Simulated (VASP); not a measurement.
# SrB2Ir2 in VASP: notebook

One slab, SrB2Ir2, is run at these levels: PBE; tasks: single point.

Program: VASP 6.6.1. These are calculated values, not measurements. Logs are shortened: lines on timing, memory, paths and dates and some standing lists are left out, and cuts for length are marked.

**1. Starting point**

The cell holds a slab with vacuum, 10 atoms: a = 6.116 Å, b = 5.629 Å, c = 13.882 Å, α = 90.00°, β = 90.00°, γ = 105.15°.

The cell was built by a generator and needn't be a form met in nature.

**2. Single point, PBE**

The input, INCAR:

```
PREC     = Accurate       # precision mode
ENCUT    = 520            # plane-wave cutoff, eV
EDIFF    = 1E-6           # SCF threshold, eV
ISMEAR   = 1              # smearing method
SIGMA    = 0.15           # smearing width, eV
LREAL    = F              # projectors in reciprocal space
LASPH    = T              # aspherical terms in the spheres
NELM     = 100            # most SCF steps
ALGO     = Normal         # electronic algorithm
ISIF     = 2              # what is computed and relaxed
LWAVE    = F              # write WAVECAR
LCHARG   = T              # write CHGCAR
GGA      = PE             # functional
LELF     = T              # ELF
LVHAR    = T            
NBANDS   = 45             # bands
```

The input, KPOINTS:

```
Automatic mesh
0
Gamma
  3 3 1
```

The input, POSCAR:

```
SrB2Ir2
1.0
    6.1159960000      0.0000000000      0.0000000000
   -1.4715790000      5.4336050000      0.0000000000
    0.0000000000      0.0000000000     13.8821790000
Sr B Ir
2 4 4
Direct
    0.7330479936      0.4159903048      0.3066572618
    0.4755046171      0.5730241709      0.0475323795
    0.8233529960      0.8944702458      0.1995265297
    0.9390093256      0.4161973496      0.0839603062
    0.3749727646      0.0703135395      0.1622243165
    0.2726826033      0.5488089399      0.2716263059
    0.6987808564      0.0882609244      0.0814868473
    0.1029986780      0.2664304822      0.1754512746
    0.4794357978      0.8543832318      0.2586262574
    0.0651341237      0.7270204588      0.1911526281
```

Potentials or basis: VASP PAW PBE potentials, release 64 (Sr_sv, B, Ir).

Launch:

```
$ cat potpaw_PBE.64/Sr_sv/POTCAR potpaw_PBE.64/B/POTCAR potpaw_PBE.64/Ir/POTCAR > POTCAR
$ mpirun -np 1 vasp_std > vasp.out
```

OUTCAR:

```text
PREC = Accurate
   ENCUT = 520
   EDIFF = 1E-6
   ISMEAR = 1
   LREAL = F
   LASPH = T
   NELM = 100
   ISIF = 2
   GGA = PE

 ion  position               nearest neighbor table
   1  0.733  0.416  0.307-  10 2.81   3 3.00   6 3.13   8 3.18   9 3.21   5 3.22   6 3.22   9 3.31
                             4 3.34   3 3.46   7 3.61   2 4.11   8 4.14
   2  0.476  0.573  0.048-   7 2.90   8 3.04   5 3.16   3 3.20   4 3.21   4 3.22   9 3.33   6 3.34
                             7 3.39   5 3.41  10 3.49  10 4.01   1 4.11
   3  0.823  0.894  0.200-  10 1.95   7 2.21   9 2.21   8 2.36   1 3.00   2 3.20   1 3.46
   4  0.939  0.416  0.084-   8 1.94   7 2.04  10 2.27   2 3.21   2 3.22   1 3.34
   5  0.375  0.070  0.162-   9 2.02   8 2.23   7 2.25  10 2.36   2 3.16   1 3.22   2 3.41
   6  0.273  0.549  0.272-   9 1.86   8 2.13  10 2.13   1 3.13   1 3.22   2 3.34
   7  0.699  0.088  0.081-   4 2.04   3 2.21   5 2.25   8 2.74   2 2.90   9 2.94   2 3.39   1 3.61

   8  0.103  0.266  0.175-   4 1.94   6 2.13   5 2.23   3 2.36  10 2.67   7 2.74  10 2.99   2 3.04
                             1 3.18   1 4.14
   9  0.479  0.854  0.259-   6 1.86   5 2.02   3 2.21  10 2.62   7 2.94   1 3.21   1 3.31   2 3.33

  10  0.065  0.727  0.191-   3 1.95   6 2.13   4 2.27   5 2.36   9 2.62   8 2.67   1 2.81   8 2.99
                             2 3.49   2 4.01

  Warning from LATTYP: Monoclinic adjustment (A1->A3, A2->A1, A3->A2)!
  LATTYP: Found a simple monoclinic cell.
 ALAT       =     5.6293523650
 B/A-ratio  =     2.4660348296
 C/A-ratio  =     1.0864475349
 COS(beta)  =    -0.2614117761

  Lattice vectors:

 A1 = (  -1.4715790000,   5.4336050000,   0.0000000000)
 A2 = (   0.0000000000,   0.0000000000,  13.8821790000)
 A3 = (   6.1159960000,   0.0000000000,   0.0000000000)

Analysis of symmetry for initial positions (statically):
=====================================================================
 Subroutine PRICEL returns:
 Original cell was already a primitive cell.

 Routine SETGRP: Setting up the symmetry group for a
 simple monoclinic supercell.

 Subroutine GETGRP returns: Found  1 space group operations
 (whereof  1 operations were pure point group operations)
 out of a pool of  4 trial point group operations.

The static configuration has the point symmetry C_1 .

Analysis of symmetry for dynamics (positions and initial velocities):
=====================================================================
 Subroutine PRICEL returns:
 Original cell was already a primitive cell.

 Routine SETGRP: Setting up the symmetry group for a
 simple monoclinic supercell.

 Subroutine GETGRP returns: Found  1 space group operations
 (whereof  1 operations were pure point group operations)
 out of a pool of  4 trial point group operations.

The dynamic configuration has the point symmetry C_1 .

 Subroutine INISYM returns: Found  1 space group operations
 (whereof  1 operations are pure point group operations),
 and found     1 'primitive' translations

----------------------------------------------------------------------------------------

                                     Primitive cell

  volume of cell :     461.3313

  direct lattice vectors                    reciprocal lattice vectors
     6.115996000  0.000000000  0.000000000     0.163505666  0.044282112  0.000000000
    -1.471579000  5.433605000  0.000000000     0.000000000  0.184039878  0.000000000
     0.000000000  0.000000000 13.882179000     0.000000000  0.000000000  0.072034801

  length of vectors
     6.115996000  5.629352365 13.882179000     0.169396010  0.184039878  0.072034801

  position of ions in fractional coordinates (direct lattice)
     0.733047994  0.415990305  0.306657262
     0.475504617  0.573024171  0.047532379
     0.823352996  0.894470246  0.199526530
     0.939009326  0.416197350  0.083960306
     0.374972765  0.070313539  0.162224317
     0.272682603  0.548808940  0.271626306
     0.698780856  0.088260924  0.081486847
     0.102998678  0.266430482  0.175451275
     0.479435798  0.854383232  0.258626257
     0.065134124  0.727020459  0.191152628

  ion indices of the primitive-cell ions
   primitive index   ion index
                 1           1
                 2           2
                 3           3
                 4           4
                 5           5
                 6           6
                 7           7
                 8           8
                 9           9
                10          10

----------------------------------------------------------------------------------------

 KPOINTS: Automatic mesh

Automatic generation of k-mesh.
 Grid dimensions read from file:
 generate k-points for:    3    3    1

 Generating k-lattice:

  Cartesian coordinates                     Fractional coordinates (reciprocal lattice)
     0.054501889  0.014760704  0.000000000     0.333333333 -0.000000000  0.000000000
     0.000000000  0.061346626  0.000000000     0.000000000  0.333333333  0.000000000
     0.000000000  0.000000000  0.072034801     0.000000000  0.000000000  1.000000000

  Length of vectors
     0.056465337  0.061346626  0.072034801

  Shift w.r.t. Gamma in fractional coordinates (k-lattice)
     0.000000000  0.000000000  0.000000000

 Subroutine IBZKPT returns following result:
 ===========================================

 Found      5 irreducible k-points:

 Following reciprocal coordinates:
            Coordinates               Weight
  0.000000  0.000000  0.000000      1.000000
  0.333333 -0.000000  0.000000      2.000000
  0.000000  0.333333  0.000000      2.000000
  0.333333  0.333333  0.000000      2.000000
 -0.333333  0.333333  0.000000      2.000000
   k-points           NKPTS =      5   k-points in BZ     NKDIM =      5   number of bands    NBANDS=     45
   number of dos      NEDOS =    301   number of ions     NIONS =     10
   total plane-waves  NPLWV = 217728
   dimension x,y,z NGX =    48 NGY =   42 NGZ =  108
   dimension x,y,z NGXF=    96 NGYF=   84 NGZF=  216
   ions per type =               2   4   4
   NGX,Y,Z   is equivalent  to a cutoff of  13.05, 12.40, 12.93 a.u.
   NGXF,Y,Z  is equivalent  to a cutoff of  26.09, 24.81, 25.87 a.u.
 SYSTEM =  unknown system
   PREC   = accura    normal or accurate (medium, high low for compatibility)
   ISTART =      0    job   : 0-new  1-cont  2-samecut
   ICHARG =      2    charge: 1-file 2-atom 10-const
   ISPIN  =      1    spin polarized calculation?
   LNONCOLLINEAR =      F non collinear calculations
   LSORBIT =      F    spin-orbit coupling
   LASPH  =      T    aspherical Exc in radial PAW
   ENCUT  =  520.0 eV  38.22 Ry    6.18 a.u.  11.37 10.47 25.81*2*pi/ulx,y,z
   NELM   =    100;   NELMIN=  2; NELMDL= -5     # of ELM steps
   EDIFF  = 0.1E-05   stopping-criterion for ELM
   LREAL  =      F    real-space projection
   EDIFFG = 0.1E-04   stopping-criterion for IOM
   NSW    =      0    number of steps for IOM
   IBRION =     -1    ionic relax: 0-MD 1-quasi-New 2-CG
   NFREE  =      0    steps in history (QN), initial steepest desc. (CG)
   ISIF   =      2    stress and relaxation
   ISYM   =      2    0-nonsym 1-usesym 2-fastsym
   POTIM  = 0.5000    time-step for ionic-motion
   TEBEG  =    0.0;   TEEND  =   0.0 temperature during run
   PSTRESS=    0.0 pullay stress
   NELECT =      68.0000    total number of electrons
   NUPDOWN=      -1.0000    fix difference up-down
   EMIN   =  10.00;   EMAX   =-10.00  energy-range for DOS
   EFERMI =   0.00;   METHOD = LEGACY
   ISMEAR =     1;   SIGMA  =   0.15  broadening in eV -4-tet -1-fermi 0-gaus
   EFERMI_NEDOS =   21; number of points for ismear=-14 and -15
   IALGO  =     38    algorithm
   IMIX   =      4    mixing-type and parameters
     AMIX     =   0.40;   BMIX     =  1.00
     AMIX_MAG =   1.60;   BMIX_MAG =  1.00
  volume/ion in A,a.u.               =      46.13       311.32
  Fermi-wavevector in a.u.,A,eV,Ry     =   0.864782  1.634202 10.175098  0.747849
  Thomas-Fermi vector in A             =   1.982930
   LORBIT       =      0    0 simple, 1 ext, 2 COOP (PROOUT), +10 PAW based schemes
   GGA     = PE    functional components
   LHFCALC =     F    Hartree Fock is set to
   AEXX    =    0.0000 exact exchange contribution
   IVDW    =     0    specifies the selected vdW correction
   LEPSILON=     F    determine dielectric tensor
   LRPA    =     F    only Hartree local field effects (RPA)
 non-spin polarized calculation
 Methfessel and Paxton  Order N= 1 SIGMA  =   0.15
  energy-cutoff  :      520.00
  volume of cell :      461.33
 maximum number of plane-waves:     12463
 NGX is ok and might be reduce to    48
   NGX = 23   NGY = 21   NGZ = 51

 number of electron      68.0000000 magnetization

 Free energy of the ion-electron system (eV)
  ---------------------------------------------------
  ext. energy  EPLUGINS =         0.00000000
  ---------------------------------------------------
  free energy    TOTEN  =       -64.00727502 eV

  energy without entropy =      -63.98936183  energy(sigma->0) =      -64.00130396

 E-fermi :  -0.1660     XC(G=0):  -5.1303

 val. band max:       -0.2022777115   @ k =  -0.3333   0.3333   0.0000
 cond. band min:      -0.1530410991   @ k =   0.3333  -0.0000   0.0000
 fundamental gap:      0.0492366124
 Fermi energy:        -0.1660445441

 k-point     1 :       0.0000    0.0000    0.0000
  band No.  band energies     occupation
      1     -35.7745      2.00000
      2     -35.7401      2.00000
      3     -17.9436      2.00000
      4     -17.8709      2.00000
      5     -17.8057      2.00000
      6     -17.7900      2.00000
[... 37 lines left out ...]
     44       3.2274      0.00000
     45       3.4047      0.00000

 k-point     2 :       0.3333   -0.0000    0.0000
  band No.  band energies     occupation
      1     -35.7744      2.00000
      2     -35.7401      2.00000
      3     -17.9401      2.00000
      4     -17.8745      2.00000
      5     -17.8117      2.00000
      6     -17.7880      2.00000
[... 37 lines left out ...]
     44       2.8845      0.00000
     45       3.2655      0.00000

 k-point     3 :       0.0000    0.3333    0.0000
  band No.  band energies     occupation
      1     -35.7742      2.00000
      2     -35.7399      2.00000
      3     -17.9404      2.00000
      4     -17.8735      2.00000
      5     -17.8105      2.00000
      6     -17.7904      2.00000
[... 37 lines left out ...]
     44       3.0987      0.00000
     45       3.5124      0.00000

 k-point     4 :       0.3333    0.3333    0.0000
  band No.  band energies     occupation
      1     -35.7742      2.00000
      2     -35.7399      2.00000
      3     -17.9370      2.00000
      4     -17.8767      2.00000
      5     -17.8141      2.00000
      6     -17.7890      2.00000
[... 37 lines left out ...]
     44       3.0854      0.00000
     45       3.2830      0.00000

 k-point     5 :      -0.3333    0.3333    0.0000
  band No.  band energies     occupation
      1     -35.7742      2.00000
      2     -35.7399      2.00000
      3     -17.9374      2.00000
      4     -17.8764      2.00000
      5     -17.8131      2.00000
      6     -17.7875      2.00000
[... 37 lines left out ...]
     44       3.2085      0.00000
     45       3.4088      0.00000

------------------------ aborting loop because EDIFF is reached ----------------------------------------

  FORCE on cell =-STRESS in cart. coord.  units (eV):
  Direction    XX          YY          ZZ          XY          YZ          ZX
  --------------------------------------------------------------------------------------
  -------------------------------------------------------------------------------------
  Total       -0.7740219     -1.5148989     -4.6981365      1.1291629     -2.3040461      3.1880612
  in kB       -2.6881341     -5.2611577    -16.3163613      3.9215188     -8.0018215     11.0719556
  external PRESSURE =      -8.0885510 kB  Pullay stress =       0.0000000 kB

 VOLUME and BASIS-vectors are now :
 -----------------------------------------------------------------------------
  energy-cutoff  :      520.00
  volume of cell :      461.33
      direct lattice vectors                 reciprocal lattice vectors
     6.115996000  0.000000000  0.000000000     0.163505666  0.044282112  0.000000000
    -1.471579000  5.433605000  0.000000000     0.000000000  0.184039878  0.000000000
     0.000000000  0.000000000 13.882179000     0.000000000  0.000000000  0.072034801

 POSITION                                       TOTAL-FORCE (eV/Angst)
 -----------------------------------------------------------------------------------
      3.87116      2.26033      4.25707        -0.843356     -0.520172      0.502903
      2.06493      3.11359      0.65985         0.314024     -0.588246     -0.045945
      3.71934      4.86020      2.76986        -2.182244      0.742532      0.208426
      5.13051      2.26145      1.16555        -1.169478      0.961804      0.060544
      2.18986      0.38206      2.25203        -0.531683      0.274940     -1.090978
      0.86011      2.98201      3.77076        -1.433665     -2.474468     -0.441924
      4.14386      0.47958      1.13122        -1.256225      0.991470      2.787040
      0.23787      1.44768      2.43565         2.762716     -3.120735      2.352952
      1.67493      4.64238      3.59030         4.013797      2.566684     -0.698428
     -0.67151      3.95034      2.65361         0.326114      1.166191     -3.634589
 -----------------------------------------------------------------------------------
    total drift:                                0.000181      0.000021     -0.000168

  FREE ENERGIE OF THE ION-ELECTRON SYSTEM (eV)
  ---------------------------------------------------
  free  energy   TOTEN  =       -64.0072750208 eV

  energy  without entropy=      -63.9893618304  energy(sigma->0) =      -64.00130396
```

Run time: 1.9 min. Hardware: 1 thread of Intel Xeon 6975P-C (Granite Rapids), shared host; peak memory 0.54 GiB.

Results:

```
Free energy            : -64.0073 eV
Largest force          : 4.815 eV/Å
Band gap on the k mesh : 0.05 eV, indirect (least direct gap 0.11 eV)
```

Forces in eV/Å, atoms in the order of the input:
```
Sr  -0.843 -0.520  0.503
Sr   0.314 -0.588 -0.046
B   -2.182  0.743  0.208
B   -1.169  0.962  0.061
B   -0.532  0.275 -1.091
B   -1.434 -2.474 -0.442
Ir  -1.256  0.991  2.787
Ir   2.763 -3.121  2.353
Ir   4.014  2.567 -0.698
Ir   0.326  1.166 -3.635
```

Caveat: spin-orbit coupling is left out, which moves the levels of the heavy elements. A hybrid or GW would open this gap; PBE tends to underestimate it.

**3. Single point, PBE**

The input, INCAR:

```
ALGO = Normal
EDIFF = 1E-7
ENCUT = 520
GGA = PE
ISIF = 2
ISMEAR = 1
LASPH = True
LCHARG = True
LELF = True
LREAL = False
LVHAR = True
LWAVE = False
NBANDS = 45
NELM = 100
PREC = Accurate
SIGMA = 0.15
```

The input, KPOINTS:

```
k-points
0
Gamma
  3 3 1
```

The input, POSCAR:

```
SrB2Ir2
1.0
    6.1159960000      0.0000000000      0.0000000000
   -1.4715790000      5.4336050000      0.0000000000
    0.0000000000      0.0000000000     13.8821790000
Sr B Ir
2 4 4
Direct
    0.7076453741      0.3948570056      0.3089676340
    0.4759736878      0.5617837513      0.0509368882
    0.8076168978      0.9138984155      0.2043854210
    0.8739623568      0.4414253520      0.1171030859
    0.3759598238      0.0909898677      0.1440014568
    0.2866971346      0.5485798103      0.2560793230
    0.6870277871      0.1048589288      0.0893292760
    0.1073108916      0.2495652518      0.1777470958
    0.5016943143      0.8619553685      0.2542614528
    0.0679212176      0.7390666050      0.1795331266
```

Potentials or basis: VASP PAW PBE potentials, release 64 (Sr_sv, B, Ir).

Launch:

```
$ cat potpaw_PBE.64/Sr_sv/POTCAR potpaw_PBE.64/B/POTCAR potpaw_PBE.64/Ir/POTCAR > POTCAR
$ mpirun -np 1 vasp_std > vasp.out
```

Run time: 1.9 min. Hardware: 1 thread of Intel Xeon 6975P-C (Granite Rapids), shared host; peak memory 0.55 GiB.

The run converged. Its results:

* Free energy: -65.5839 eV
* Largest force: 2.000 eV/Å
* Band gap on the k mesh: none (metal or under the smearing width)

Forces on the atoms (eV/Å):
```
Sr  -0.287  0.374  0.428
Sr  -0.295  0.018 -0.415
B    1.951 -0.293 -0.328
B    1.419 -0.324 -1.115
B   -0.633 -0.897  0.325
B   -1.286 -1.341 -0.310
Ir  -0.831  1.133  1.299
Ir   1.193 -0.590  0.985
Ir  -0.799  1.057 -0.325
Ir  -0.433  0.862 -0.545
```

Levels at points of the mesh, in eV from the Fermi level:
```csv
k point,band 30,band 31,band 32,band 33,band 34,band 35,band 36,band 37,band 38,band 39
"(0.00, 0.00, 0.00)",-1.42,-1.20,-0.89,-0.69,0.06,0.32,0.98,1.12,1.68,1.75
```

Caveat: the k mesh is coarse (spacing up to 0.39 Å⁻¹), so the values aren't converged. The run has no spin-orbit coupling, so splittings on Ir are missing.

**4. Single point, PBE**

The input, INCAR:

```
SYSTEM = SrB2Ir2
ALGO = Fast ; EDIFF = 1E-7
ENCUT = 520 ; GGA = PE
ISIF = 2 ; ISMEAR = 1
LASPH = .True. ; LCHARG = .False.
LREAL = .False. ; LWAVE = .False.
NBANDS = 45 ; NELM = 100
PREC = Accurate ; SIGMA = 0.15
```

The input, KPOINTS:

```
k-points
0
Gamma
  3 3 1
  0 0 0
```

The input, POSCAR:

```
SrB2Ir2
1.0
    6.1159960000      0.0000000000      0.0000000000
   -1.4715790000      5.4336050000      0.0000000000
    0.0000000000      0.0000000000     13.8821790000
Sr B Ir
2 4 4
Direct
    0.6906719272      0.3879626878      0.3150609857
    0.4674405865      0.5420876195      0.0468916299
    0.8287052216      0.9166914047      0.2205609076
    0.9302814601      0.4379742363      0.1012186199
    0.3541848827      0.0320100559      0.1270221339
    0.2481541733      0.5454732171      0.2566715211
    0.6754808874      0.1207141483      0.0974280767
    0.1133155195      0.2351700206      0.1804517144
    0.5196364616      0.8723204944      0.2484926898
    0.0676337636      0.7504971377      0.1675890363
```

Launch:

```
$ cat potpaw_PBE.64/Sr_sv/POTCAR potpaw_PBE.64/B/POTCAR potpaw_PBE.64/Ir/POTCAR > POTCAR
$ mpirun -np 1 vasp_std > vasp.out
```

Wall time 4.3 min (1 thread of Intel Xeon 6975P-C (Granite Rapids), shared host); peak memory 0.54 GiB.

It converged, with:

| Property | Result |
| --- | --- |
| Free energy | -65.4081 eV |
| Largest force | 4.385 eV/Å |
| Band gap on the k mesh | 0.18 eV, indirect (least direct gap 0.34 eV) |

Forces in eV/Å, atoms in the order of the input:
```
Sr  -0.224  0.424 -0.451
Sr   0.450  0.422 -0.059
B    1.957  0.207 -1.063
B   -1.038 -0.924 -0.728
B   -1.542  0.885  0.900
B    0.851  0.998 -0.149
Ir   2.304  0.451 -0.963
Ir  -0.528  0.354  0.093
Ir  -3.644 -2.140  1.169
Ir   1.412 -0.676  1.251
```

Levels at points of the mesh, in eV from the valence-band top:
| k point | band 31 | band 32 | band 33 | band 34 | band 35 | band 36 | band 37 | band 38 |
| --- | --- | --- | --- | --- | --- | --- | --- | --- |
| (0.00, 0.00, 0.00) | -1.26 | -1.14 | -0.82 | 0.00 | 0.34 | 0.96 | 1.10 | 1.38 |

Caveat: spin-orbit coupling is left out, which moves the levels of the heavy elements.
